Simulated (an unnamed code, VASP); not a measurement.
## MgPbS3 in two plane-wave programs

One calculation is typed for both programs; each brings its own data sets. How far apart do they land? The cell is generated by rule, not measured, and may not be a known phase. The cell is taken from a series of runs on this material, whose earlier steps may have relaxed, scaled, displaced or heated it; both programs get it as it stands.

Calculated with the unnamed code; plane waves, with VASP 6.6.1 beside it; PBEsol.

The structure was built from a prototype and need not be the compound's stable phase.

## 1. Starting point

The structure is tetragonal, space group P4_2/mmc (No. 131). Conventional cell: a = 3.754 Å, b = 3.754 Å, c = 16.251 Å, α = 90.00°, β = 90.00°, γ = 90.00°. Mg has 8 S at 2.65 to 2.98 Å nearest. Pb has 4 S at 2.56 Å nearest. Nearest to S lie 4 Mg at 2.65 Å. Nearest to S lie 2 Pb at 2.56 Å and 2 Mg at 2.98 Å. Farther neighbours and most contacts between anions are not listed.

## 2. VASP: relaxation of cell and atoms, PBEsol

The relaxed volume is the usual yardstick between codes: in a stiff, nearly cubic crystal its relative difference is about their pressure difference at one cell divided by the bulk modulus.

Lines of VASP's logs that name or quote its potential files are left out.

File INCAR:

```
SYSTEM = MgPbS3
PREC = Accurate
ENCUT = 600
EDIFF = 1E-07
NELM = 120
ISMEAR = 1
SIGMA = 0.2
LREAL = .FALSE.
ALGO = Normal
GGA = PS
NBANDS = 44
LORBIT = 11
LWAVE = .FALSE.
LCHARG = .FALSE.
ISIF = 3
IBRION = 2
NSW = 80
EDIFFG = -0.005
LASPH = .TRUE.
GGA_COMPAT = .FALSE.
NELMIN = 4
KPAR = 2
```

File POSCAR:

```
MgPbS3
1.0
    3.7536570000      0.0000000000      0.0000000000
    0.0000000000      3.7536570000      0.0000000000
    0.0000000000      0.0000000000     16.2512710000
Mg Pb S
2 2 6
Direct
    0.0000000000      0.0000000000      0.5000000000
    0.0000000000      0.0000000000      0.0000000000
    0.5000000000      0.5000000000      0.2500000000
    0.5000000000      0.5000000000      0.7500000000
    0.5000000000      0.5000000000      0.0000000000
    0.5000000000      0.5000000000      0.5000000000
    0.5000000000      0.0000000000      0.3575421116
    0.5000000000      0.0000000000      0.6424578884
    0.0000000000      0.5000000000      0.1424578884
    0.0000000000      0.5000000000      0.8575421116
```

File KPOINTS:

```
Automatic mesh
0
Gamma
10 10 4
0 0 0
```

PAW data sets: Mg, Pb_d and S (PBE family, release 64).

Command:

```console
> mpirun -np 2 vasp_std
```

Numbers of over 12 decimals in the logs are rounded to 6 here.

Log:

```text
[banner, memory and clock lines left out]
running    2 mpi-ranks, on    1 nodes
 distrk:  each k-point on    1 cores,    2 groups
 distr:  one band on    1 cores,    1 groups

 POSCAR found type information on POSCAR MgPbS
 POSCAR found :  3 types and      10 ions
|                                                                             |
|               ----> ADVICE to this user running VASP <----                  |
|                                                                             |
|     You enforced a specific xc type in the INCAR file but a different       |
|     [... a line on the potential file left out ...]
|     I HOPE YOU KNOW WHAT YOU ARE DOING!                                     |
|                                                                             |

 LDA part: xc-table for (Slater+PW92), standard interpolation
 POSCAR, INCAR and KPOINTS ok, starting setup
 FFT: planning ... GRIDC
 FFT: planning ... GRID_SOFT
 FFT: planning ... GRID
 WAVECAR not read
 entering main loop
       N       E                     dE             d eps       ncg     rms          rms(c)
DAV:   1     0.669885398297E+03    0.66989E+03   -0.31886E+04  5552   0.164E+03
DAV:   2     0.620517666239E+02   -0.60783E+03   -0.57961E+03  5804   0.386E+02
DAV:   3    -0.376044155805E+02   -0.99656E+02   -0.95371E+02  7444   0.166E+02
DAV:   4    -0.433883750666E+02   -0.57840E+01   -0.57214E+01  6732   0.412E+01
DAV:   5    -0.436615813230E+02   -0.27321E+00   -0.27289E+00  7736   0.977E+00    0.147E+01
DAV:   6    -0.419568518484E+02    0.17047E+01   -0.34935E+00  7872   0.148E+01    0.100E+01
DAV:   7    -0.418633526804E+02    0.93499E-01   -0.14838E+00  6728   0.456E+00    0.232E+00
DAV:   8    -0.418475330242E+02    0.15820E-01   -0.11478E-01  8100   0.225E+00    0.999E-01
DAV:   9    -0.418443538307E+02    0.31792E-02   -0.21805E-02  7200   0.743E-01    0.257E-01
DAV:  10    -0.418445223528E+02   -0.16852E-03   -0.27008E-03  8292   0.301E-01    0.115E-01
DAV:  11    -0.418446234840E+02   -0.10113E-03   -0.25547E-04  6720   0.660E-02    0.413E-02
DAV:  12    -0.418446641882E+02   -0.40704E-04   -0.61988E-05  6532   0.435E-02    0.209E-02
DAV:  13    -0.418446712138E+02   -0.70256E-05   -0.14176E-05  6616   0.156E-02    0.777E-03
DAV:  14    -0.418446721430E+02   -0.92913E-06   -0.17910E-06  6244   0.642E-03    0.425E-03
DAV:  15    -0.418446722420E+02   -0.99021E-07   -0.15524E-07  4972   0.206E-03
   1 F= -.41844672E+02 E0= -.41847509E+02  d E =-.418447E+02
[...]
2 F= -.41845516E+02 E0= -.41848414E+02  d E =-.843413E-03
[...]
3 F= -.41845640E+02 E0= -.41848572E+02  d E =-.967714E-03
[...]
4 F= -.41846314E+02 E0= -.41849285E+02  d E =-.673825E-03
[...]
5 F= -.41847573E+02 E0= -.41850660E+02  d E =-.193353E-02
[...]
6 F= -.41846776E+02 E0= -.41850071E+02  d E =-.113603E-02
 curvature:  14.96 expect dE= 0.583E-02 dE for cont linesearch  0.388E-02
 ZBRENT: bracketing found
 ZBRENT: interpolating
 opt :   4.0527  next Energy=   -41.847797 (dE=-0.216E-02)
 bond charge predicted
       N       E                     dE             d eps       ncg     rms          rms(c)
DAV:   1    -0.418505211816E+02   -0.37452E-02   -0.96989E-01  5956   0.552E+00    0.642E-01
DAV:   2    -0.418502731400E+02    0.24804E-03   -0.79079E-02  7668   0.174E+00    0.290E-01
DAV:   3    -0.418482725516E+02    0.20006E-02   -0.43143E-03  7956   0.546E-01    0.145E-01
DAV:   4    -0.418478021499E+02    0.47040E-03   -0.15024E-03  8288   0.234E-01    0.459E-02
DAV:   5    -0.418477923757E+02    0.97742E-05   -0.14094E-04  7292   0.687E-02    0.309E-02
DAV:   6    -0.418477901741E+02    0.22016E-05   -0.21086E-05  7728   0.305E-02    0.166E-02
DAV:   7    -0.418477917095E+02   -0.15354E-05   -0.62599E-06  8300   0.162E-02    0.330E-03
DAV:   8    -0.418477915661E+02    0.14339E-06   -0.91325E-07  6012   0.535E-03    0.201E-03
DAV:   9    -0.418477915845E+02   -0.18331E-07   -0.11060E-07  3384   0.168E-03
   7 F= -.41847792E+02 E0= -.41850951E+02  d E =-.215163E-02
 curvature:  -0.86 expect dE=-0.757E-05 dE for cont linesearch -0.811E-07
 trial: gam=-0.00961 g(F)=  0.336E-05 g(S)=  0.543E-05 ort =-0.137E-04 (trialstep = 0.136E+01)
 search vector abs. value=  0.924E-05
 reached required accuracy - stopping structural energy minimisation
```

OUTCAR, selected parts (step 2):

```text
ion  position               nearest neighbor table
   1  0.000  0.000  0.500-   6 2.65   6 2.65   6 2.65   6 2.65   8 2.98   7 2.98   8 2.98   7 2.98

  LATTYP: Found a simple tetragonal cell.
 ALAT       =     3.7536570000
 C/A-ratio  =     4.3294501868

 Subroutine GETGRP returns: Found 16 space group operations
 (whereof  8 operations were pure point group operations)

The static configuration has the point symmetry D_2h.
 The point group associated with its full space group is D_4h.

 Found     63 irreducible k-points:

   k-points           NKPTS =     63   k-points in BZ     NKDIM =     63   number of bands    NBANDS=     44

   dimension x,y,z NGX =    30 NGY =   30 NGZ =  140
   dimension x,y,z NGXF=    60 NGYF=   60 NGZF=  280

   ENCUT  =  600.0 eV  44.10 Ry    6.64 a.u.   7.50  7.50 32.46*2*pi/ulx,y,z

   NELECT =      68.0000    total number of electrons

 k-points in reciprocal lattice and weights: Automatic mesh
   0.00000000  0.00000000  0.00000000       0.003
   0.10000000  0.00000000  0.00000000       0.010
   0.20000000  0.00000000  0.00000000       0.010
   0.30000000  0.00000000  0.00000000       0.010
   0.40000000  0.00000000  0.00000000       0.010
   0.50000000  0.00000000  0.00000000       0.005
   0.10000000  0.10000000  0.00000000       0.010
   0.20000000  0.10000000  0.00000000       0.020
   0.30000000  0.10000000  0.00000000       0.020
[...]
0.50000000  0.40000000  0.50000000       0.010
   0.50000000  0.50000000  0.50000000       0.003

 average (electrostatic) potential at core
       1 -37.2284       2 -37.2284       3 -92.7045       4 -92.7045       5 -86.3483
       6 -86.3483       7 -87.1295       8 -87.1295       9 -87.1295      10 -87.1295

 E-fermi :   4.4338

 k-point     1 :       0.0000    0.0000    0.0000
  band No.  band energies     occupation
    ...
     31       3.2445      2.00000
     32       3.9608      2.00414
     33       3.9608      2.00414
     34       4.1303      2.05372
     35       4.2953      1.91424
     36       6.0428     -0.00000
     37       6.5204     -0.00000
     38       6.8134     -0.00000
     39       6.9552     -0.00000
     40       7.2934     -0.00000
    ...

 k-point     2 :       0.1000    0.0000    0.0000
  band No.  band energies     occupation
    ...
     30       3.2501      2.00000
     31       3.2665      2.00000
     32       3.5778      2.00000
     33       3.9524      2.00347
     34       4.3959      1.31427
     35       4.6927     -0.06955
     36       5.8398     -0.00000
     37       6.7724     -0.00000
     38       7.1590     -0.00000
     39       7.2674     -0.00000
    ...

 k-point     3 :       0.2000    0.0000    0.0000
  band No.  band energies     occupation
    ...
     30       3.1063      2.00000
     31       3.3260      2.00000
     32       3.3296      2.00000
     33       3.9164      2.00156
     34       4.1701      2.06855
     35       5.0584     -0.00009
     36       5.6954     -0.00000
     37       7.0783     -0.00000
     38       7.5019     -0.00000
     39       7.8508     -0.00000
    ...

  Total       -0.0112028     -0.0112028      0.0295731     -0.0000000      0.0000000      0.0000000
  in kB       -0.0782963     -0.0782963      0.2066856     -0.0000000      0.0000000      0.0000000
  external PRESSURE =       0.0166977 kB  Pullay stress =       0.0000000 kB

  energy-cutoff  :      600.00
  volume of cell :      229.24
      direct lattice vectors                 reciprocal lattice vectors
     3.744080191  0.000000000  0.000000000     0.267088296  0.000000000  0.000000000
    -0.000000000  3.744080191  0.000000000    -0.000000000  0.267088296  0.000000000
     0.000000000  0.000000000 16.353380877     0.000000000  0.000000000  0.061149435

 POSITION                                       TOTAL-FORCE (eV/Angst)
 -----------------------------------------------------------------------------------
      0.00000      0.00000      8.17669         0.000000      0.000000     -0.000000
      0.00000      0.00000      0.00000         0.000000      0.000000     -0.000000
      1.87204      1.87204      4.08835        -0.000000      0.000000     -0.000000
      1.87204      1.87204     12.26504        -0.000000      0.000000     -0.000000
      1.87204      1.87204      0.00000        -0.000000      0.000000     -0.000000
      1.87204      1.87204      8.17669         0.000000      0.000000     -0.000000
      1.87204      0.00000      5.82544         0.000000      0.000000      0.004174
      1.87204      0.00000     10.52794        -0.000000      0.000000     -0.004174
     -0.00000      1.87204      2.35125         0.000000      0.000000     -0.004174
     -0.00000      1.87204     14.00213         0.000000      0.000000      0.004174
 -----------------------------------------------------------------------------------
    total drift:                                0.000000      0.000000      0.000000

  FREE ENERGIE OF THE ION-ELECTRON SYSTEM (eV)
  ---------------------------------------------------
  free  energy   TOTEN  =       -41.8477915845 eV

  energy  without entropy=      -41.8572695320  energy(sigma->0) =      -41.85095090

 reached required accuracy - stopping structural energy minimisation

 total charge
# of ion       s       p       d       tot
------------------------------------------
    1        0.126   0.100   0.029   0.254
    2        0.126   0.100   0.029   0.254
    3        1.270   0.882   9.872  12.025
    4        1.270   0.882   9.872  12.025
    5        1.338   2.348   0.000   3.686
    6        1.338   2.348   0.000   3.686
    7        1.382   2.249   0.000   3.631
    8        1.382   2.249   0.000   3.631
    9        1.382   2.249   0.000   3.631
   10        1.382   2.249   0.000   3.631
--------------------------------------------------
tot         10.997  15.656  19.802  46.455

[... 3 further parts left out ...]
```

[end of part 1 of 2]

[Lines on the potential files, build, host, timing and source positions are cut from VASP's logs without a mark.]

[Logs are printed without paths, hosts, clocks, repeated set-up lines and the standing remarks that a program may print on its own settings, such as how far it seeks lower states.]

[Hosts, paths, dates, database ids (printed as entryN), source tags and the programs' standing remarks are cut or masked in the printed files.]

[VASP runs that did not converge can be left out without a line of their own.]
